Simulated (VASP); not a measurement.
Level of theory: PBE GGA, VASP's PBE PAW potentials (set 64) (plane waves; VASP).

Input for VASP

POSCAR:
```
MoSe2
1
    1.6316060000    -2.8260250000     0.0000000000
    1.6316060000     2.8260250000     0.0000000000
    0.0000000000     0.0000000000    12.8247240000
Mo Se
2 4
Direct
  0.3333330000   0.6666670000   0.2500000000
  0.6666670000   0.3333330000   0.7500000000
  0.3333330000   0.6666670000   0.8790000000
  0.6666670000   0.3333330000   0.3790000000
  0.6666670000   0.3333330000   0.1210000000
  0.3333330000   0.6666670000   0.6210000000
```

**KPOINTS**
```
Automatic mesh
0
Gamma
5 5 1
0 0 0
```

INCAR:
```
ENCUT = 300   # plane-wave cut-off (eV)
LCHARG = .FALSE.
EDIFF = 1E-6   # SCF stop (eV)
PREC = Accurate
GGA = PE
SYSTEM = MoSe2
ALGO = Normal   # blocked Davidson
LREAL = .FALSE.
LASPH = .TRUE.
ISMEAR = -1   # Fermi-Dirac
LMAXMIX = 4   # l cut-off of mixed one-centre charges
NELM = 100   # most electronic steps
SIGMA = 0.02   # width (eV)
LWAVE = .FALSE.
ISIF = 2   # forces and stress, cell fixed
```

POTCAR, in this order: Mo_sv Se (PBE.64 set). Program: vasp_std.

Question: What will the output report for the number of irreducible k-points (NKPTS), largest plane-wave count, number of space-group operations, FFT grid (NGX, NGY, NGZ)?

Answer: 
```yaml
number of irreducible k-points (NKPTS): 5
largest_plane_wave_count: 1410
number_of_space_group_operations: 24
FFT grid (NGX, NGY, NGZ): 18 × 18 × 72
```

The structure is a typed MoSe2 crystal. It is the 2H structure with its lattice scaled by 0.98, so the cell is compressed, and it was not relaxed at this level. The k-mesh is coarse (spacing up to 0.49 per Å, 2π included), so energies from this run may not be converged in it.
